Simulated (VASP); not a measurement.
Method: PBE GGA, VASP's PBE PAW potentials (set 64) (plane waves; VASP).

VASP input:

File POSCAR:
```
TlBr
1.0
  4.0457278653   0.0000000000   0.0000000000
  0.0000000000   4.0457278653   0.0000000000
  0.0000000000   0.0000000000   4.0457278653
Tl Br
1 1
Direct
  0.0000000000   0.0000000000   0.0000000000
  0.5000000000   0.5000000000   0.5000000000
```

INCAR:
```
ALGO  =  Normal
EDIFF  =  1E-6
EDIFFG  =  -0.02
ENCUT  =  500
GGA  =  PE
IBRION  =  2
ISIF  =  3
ISMEAR  =  0
LASPH  =  .TRUE.
LCHARG  =  .FALSE.
LMAXMIX  =  4
LREAL  =  .FALSE.
LWAVE  =  .FALSE.
NELM  =  100
NSW  =  40
PREC  =  Accurate
SIGMA  =  0.05
SYSTEM  =  TlBr
```

KPOINTS:
```
kpoints
0
G
 7 7 7
```

POTCAR, in this order: Tl_d Br (PBE.64 set). Program: vasp_std.

What VASP printed:

**OSZICAR**
```
       N       E                     dE             d eps       ncg     rms          rms(c)
DAV:   1     0.945967054567E+02    0.94597E+02   -0.95741E+03   576   0.119E+03
DAV:   2    -0.222541358664E+01   -0.96822E+02   -0.94695E+02   734   0.243E+02
DAV:   3    -0.582439447311E+01   -0.35990E+01   -0.35954E+01   578   0.423E+01
DAV:   4    -0.584581762063E+01   -0.21423E-01   -0.21423E-01   674   0.402E+00
DAV:   5    -0.584602938081E+01   -0.21176E-03   -0.21176E-03   632   0.380E-01    0.258E+00
DAV:   6    -0.557365875715E+01    0.27237E+00   -0.47648E-01   644   0.376E+00    0.150E+00
DAV:   7    -0.554479343282E+01    0.28865E-01   -0.16236E-01   584   0.192E+00    0.833E-01
DAV:   8    -0.554568500824E+01   -0.89158E-03   -0.20319E-02   602   0.103E+00    0.141E-01
DAV:   9    -0.554539124658E+01    0.29376E-03   -0.19775E-03   656   0.254E-01    0.817E-02
DAV:  10    -0.554555694727E+01   -0.16570E-03   -0.44027E-04   584   0.117E-01    0.254E-02
DAV:  11    -0.554554978620E+01    0.71611E-05   -0.57435E-05   644   0.539E-02    0.582E-03
DAV:  12    -0.554555082825E+01   -0.10420E-05   -0.41264E-06   596   0.139E-02    0.230E-03
DAV:  13    -0.554555091085E+01   -0.82598E-07   -0.24351E-07   358   0.344E-03
   1 F= -.55455509E+01 E0= -.55455509E+01  d E =-.554555E+01
```

File OUTCAR:
```
------------------------ aborting loop because EDIFF is reached ----------------------------------------
  FORCE on cell =-STRESS in cart. coord.  units (eV):
  Direction    XX          YY          ZZ          XY          YZ          ZX
  --------------------------------------------------------------------------------------
  Total        0.0295417      0.0295417      0.0295417      0.0000000     -0.0000000     -0.0000000
  in kB        0.7147535      0.7147535      0.7147535      0.0000000     -0.0000000     -0.0000000
  external PRESSURE =       0.7147535 kB  Pullay stress =       0.0000000 kB
  volume of cell :       66.22
      direct lattice vectors                 reciprocal lattice vectors
     4.045727865  0.000000000  0.000000000     0.247174312  0.000000000  0.000000000
     0.000000000  4.045727865  0.000000000     0.000000000  0.247174312  0.000000000
     0.000000000  0.000000000  4.045727865     0.000000000  0.000000000  0.247174312
  FREE ENERGIE OF THE ION-ELECTRON SYSTEM (eV)
  ---------------------------------------------------
  free  energy   TOTEN  =        -5.5455509108 eV

  energy  without entropy=       -5.5455509108  energy(sigma->0) =       -5.54555091

 reached required accuracy - stopping structural energy minimisation
```
(Selected blocks of OUTCAR.)

File OUTCAR:
```
 val. band max:        1.7316462135   @ k =   0.4286   0.0000   0.0000

 cond. band min:       4.0981523021   @ k =   0.4286   0.0000   0.0000


 Fermi energy:         1.9806622885

 k-point     1 :       0.0000    0.0000    0.0000
  band No.  band energies     occupation
      1     -11.5848      2.00000
      2      -8.1457      2.00000
      3      -8.1457      2.00000
      4      -7.9929      2.00000
      5      -7.9929      2.00000
      6      -7.9929      2.00000
      7      -2.6654      2.00000
      8       0.7746      2.00000
      9       0.7746      2.00000
     10       0.7746      2.00000
     11       8.9313      0.00000
     12       8.9313      0.00000
     13       8.9313      0.00000
     14       9.0151      0.00000

 k-point     2 :       0.1429    0.0000    0.0000
  band No.  band energies     occupation
      1     -11.5487      2.00000
      2      -8.1441      2.00000
      3      -8.1241      2.00000
      4      -8.0023      2.00000
      5      -8.0023      2.00000
      6      -7.9920      2.00000
      7      -2.8003      2.00000
      8       0.8522      2.00000
      9       0.8522      2.00000
     10       0.8601      2.00000
     11       7.3392      0.00000
     12       8.6876      0.00000
     13       8.6876      0.00000
     14       9.1437      0.00000

 k-point     3 :       0.2857    0.0000    0.0000
  band No.  band energies     occupation
      1     -11.4650      2.00000
      2      -8.1406      2.00000
      3      -8.0765      2.00000
      4      -8.0234      2.00000
      5      -8.0234      2.00000
      6      -7.9901      2.00000
      7      -3.1048      2.00000
      8       1.0373      2.00000
      9       1.0373      2.00000
     10       1.1916      2.00000
     11       5.4910      0.00000
     12       8.1417      0.00000
     13       8.1417      0.00000
     14       9.5068      0.00000

 k-point     4 :       0.4286    0.0000    0.0000
  band No.  band energies     occupation
...
```

Unless said otherwise, spin-orbit coupling is left out, though it shifts the bands of the heavy elements here.

The compound is TlBr in the CsCl type structure. It was relaxed first.
